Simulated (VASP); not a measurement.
Level of theory: vdW-DF2, VASP's PBE PAW potentials (set 64) (plane waves; VASP).

VASP input:

INCAR:
```
LORBIT = 11
ALGO = Normal   # blocked Davidson
GGA = ML
LMAXMIX = 4
LUSE_VDW = .TRUE.
EDIFF = 1E-7   # SCF stop (eV)
LWAVE = .FALSE.
ENCUT = 520
ISIF = 2   # forces and stress, cell fixed
LREAL = .FALSE.
LCHARG = .TRUE.
PREC = Accurate
AGGAC = 0.0
NELM = 100   # most electronic steps
LASPH = .TRUE.   # aspherical one-centre terms
ISMEAR = -5   # tetrahedra, Bloechl
NEDOS = 601
SYSTEM = YN
ZAB_VDW = -1.8867
```

### POSCAR
```
YN
3.52330
  0.0000000000   0.7071067123   0.7071067123
  0.7071067123   0.0000000000   0.7071067123
  0.7071067123   0.7071067123   0.0000000000
Y N
1 1
Cart
  0.0000000000   0.0000000000   0.0000000000
  0.7071067123   0.7071067123   0.7071067123
```

File KPOINTS:
```
Automatic
0
G
10 10 10
```

POTCAR, in this order: Y_sv N (PBE.64 set). Program: vasp_std.

The resulting files:

OUTCAR:
```
 ion  position               nearest neighbor table
   1  0.000  0.000  0.000-   2 2.49   2 2.49   2 2.49   2 2.49   2 2.49   2 2.49
   2  0.500  0.500  0.500-   1 2.49   1 2.49   1 2.49   1 2.49   1 2.49   1 2.49
  LATTYP: Found a face centered cubic cell.
 ALAT       =     4.9826981590
 Subroutine PRICEL returns:
 Original cell was already a primitive cell.
 Subroutine GETGRP returns: Found 48 space group operations
The static configuration has the point symmetry O_h .
The dynamic configuration has the point symmetry O_h .
 Subroutine INISYM returns: Found 48 space group operations
 Subroutine IBZKPT returns following result:
 Found     47 irreducible k-points:

 Following reciprocal coordinates:
            Coordinates               Weight
  0.000000  0.000000  0.000000      1.000000
  0.100000  0.000000  0.000000      8.000000
  0.200000  0.000000  0.000000      8.000000
  0.300000  0.000000  0.000000      8.000000
  0.400000  0.000000  0.000000      8.000000
  0.500000  0.000000  0.000000      4.000000
  0.100000  0.100000  0.000000      6.000000
  0.200000  0.100000  0.000000     24.000000
  0.300000  0.100000  0.000000     24.000000
  0.400000  0.100000  0.000000     24.000000
  0.500000  0.100000  0.000000     24.000000
 -0.400000  0.100000  0.000000     24.000000
 -0.300000  0.100000  0.000000     24.000000
 -0.200000  0.100000  0.000000     24.000000
 -0.100000  0.100000  0.000000     12.000000
  0.200000  0.200000  0.000000      6.000000
  0.300000  0.200000  0.000000     24.000000
  0.400000  0.200000  0.000000     24.000000
  0.500000  0.200000  0.000000     24.000000
 -0.400000  0.200000  0.000000     24.000000
 -0.300000  0.200000  0.000000     24.000000
 -0.200000  0.200000  0.000000     12.000000
  0.300000  0.300000  0.000000      6.000000
  0.400000  0.300000  0.000000     24.000000
  0.500000  0.300000  0.000000     24.000000
 -0.400000  0.300000  0.000000     24.000000
 -0.300000  0.300000  0.000000     12.000000
  0.400000  0.400000  0.000000      6.000000
  0.500000  0.400000  0.000000     24.000000
 -0.400000  0.400000  0.000000     12.000000
  0.500000  0.500000  0.000000      3.000000
  0.300000  0.200000  0.100000     24.000000
  0.400000  0.200000  0.100000     48.000000
  0.500000  0.200000  0.100000     48.000000
 -0.400000  0.200000  0.100000     24.000000
  0.400000  0.300000  0.100000     24.000000
  0.500000  0.300000  0.100000     48.000000
 -0.400000  0.300000  0.100000     48.000000
 -0.300000  0.300000  0.100000     48.000000
 -0.200000  0.300000  0.100000     24.000000
   k-points           NKPTS =     47   k-points in BZ     NKDIM =     47   number of bands    NBANDS=     12
   number of dos      NEDOS =    601   number of ions     NIONS =      2
   total plane-waves  NPLWV =  21952
   dimension x,y,z NGX =    28 NGY =   28 NGZ =   28
   dimension x,y,z NGXF=    56 NGYF=   56 NGZF=   56
   ions per type =               1   1
   PREC   = accura    normal or accurate (medium, high low for compatibility)
   ISTART =      0    job   : 0-new  1-cont  2-samecut
   ICHARG =      2    charge: 1-file 2-atom 10-const
   ISPIN  =      1    spin polarized calculation?
   LNONCOLLINEAR =      F non collinear calculations
   LSORBIT =      F    spin-orbit coupling
   INIWAV =      1    electr: 0-lowe 1-rand  2-diag
   ENCUT  =  520.0 eV  38.22 Ry    6.18 a.u.   6.55  6.55  6.55*2*pi/ulx,y,z
   NELM   =    100;   NELMIN=  2; NELMDL= -5     # of ELM steps
   EDIFF  = 0.1E-06   stopping-criterion for ELM
   LREAL  =      F    real-space projection
   NLSPLINE    = F    spline interpolate recip. space projectors
   LMAXMIX     =    4 max onsite mixed and CHGCAR
...
```

File OSZICAR:
```
       N       E                     dE             d eps       ncg     rms          rms(c)
DAV:   1     0.608490738456E+02    0.60849E+02   -0.87777E+03  1128   0.133E+03
DAV:   2    -0.154948182850E+02   -0.76344E+02   -0.70711E+02  1548   0.254E+02
DAV:   3    -0.188990332620E+02   -0.34042E+01   -0.33815E+01  1464   0.480E+01
DAV:   4    -0.190107360036E+02   -0.11170E+00   -0.11164E+00  1484   0.792E+00
DAV:   5    -0.190128678478E+02   -0.21318E-02   -0.21316E-02  1444   0.898E-01    0.263E+01
DAV:   6    -0.142534272364E+02    0.47594E+01   -0.26874E+01  1352   0.354E+01    0.296E+01
DAV:   7    -0.140172522133E+02    0.23618E+00   -0.21536E+00  1416   0.109E+01    0.231E+01
DAV:   8    -0.140232050492E+02   -0.59528E-02   -0.45004E-01  1320   0.634E+00    0.995E+00
DAV:   9    -0.140026720376E+02    0.20533E-01   -0.74610E-02  1424   0.231E+00    0.536E-01
DAV:  10    -0.140031377853E+02   -0.46575E-03   -0.11146E-03  1372   0.317E-01    0.563E-01
DAV:  11    -0.140040484961E+02   -0.91071E-03   -0.20021E-03  1140   0.503E-01    0.107E-01
DAV:  12    -0.140040311123E+02    0.17384E-04   -0.19981E-04  1432   0.137E-01    0.179E-01
DAV:  13    -0.140040378701E+02   -0.67579E-05   -0.18894E-05  1316   0.412E-02    0.545E-02
DAV:  14    -0.140040409809E+02   -0.31108E-05   -0.49596E-06  1308   0.196E-02    0.146E-02
DAV:  15    -0.140040423329E+02   -0.13520E-05   -0.27253E-06  1172   0.158E-02    0.762E-03
DAV:  16    -0.140040426280E+02   -0.29507E-06   -0.64882E-08  1096   0.223E-03    0.400E-03
DAV:  17    -0.140040427467E+02   -0.11865E-06   -0.51768E-08   716   0.214E-03    0.774E-04
DAV:  18    -0.140040427211E+02    0.25545E-07   -0.55837E-09   584   0.683E-04
   1 F= -.14004043E+02 E0= -.14004043E+02  d E =0.000000E+00
```

OUTCAR:
```
------------------------ aborting loop because EDIFF is reached ----------------------------------------
  FORCE on cell =-STRESS in cart. coord.  units (eV):
  Direction    XX          YY          ZZ          XY          YZ          ZX
  --------------------------------------------------------------------------------------
  Total        0.0029992      0.0029992      0.0029992      0.0000000      0.0000000      0.0000000
  in kB        0.1553748      0.1553748      0.1553748      0.0000000      0.0000000      0.0000000
  external PRESSURE =       0.1553748 kB  Pullay stress =       0.0000000 kB
  volume of cell :       30.93
      direct lattice vectors                 reciprocal lattice vectors
     0.000000000  2.491349079  2.491349079    -0.200694477  0.200694477  0.200694477
     2.491349079  0.000000000  2.491349079     0.200694477 -0.200694477  0.200694477
     2.491349079  2.491349079  0.000000000     0.200694477  0.200694477 -0.200694477
 POSITION                                       TOTAL-FORCE (eV/Angst)
 -----------------------------------------------------------------------------------
      0.00000      0.00000      0.00000         0.000000      0.000000     -0.000000
      2.49135      2.49135      2.49135         0.000000      0.000000      0.000000
 -----------------------------------------------------------------------------------
    total drift:                                0.000000      0.000000      0.000000
  FREE ENERGIE OF THE ION-ELECTRON SYSTEM (eV)
  ---------------------------------------------------
  free  energy   TOTEN  =       -14.0040427211 eV

  energy  without entropy=      -14.0040427211  energy(sigma->0) =      -14.00404272

 total charge

# of ion       s       p       d       f       tot
--------------------------------------------------
    1        2.183   6.463   0.978   0.080   9.704
    2        1.246   2.438   0.000   0.000   3.684
--------------------------------------------------
tot          3.429   8.901   0.978   0.080  13.389
```
(Selected blocks of OUTCAR.)

The compound is YN in the rock salt structure. It was relaxed first, which changed the volume by +6 %.
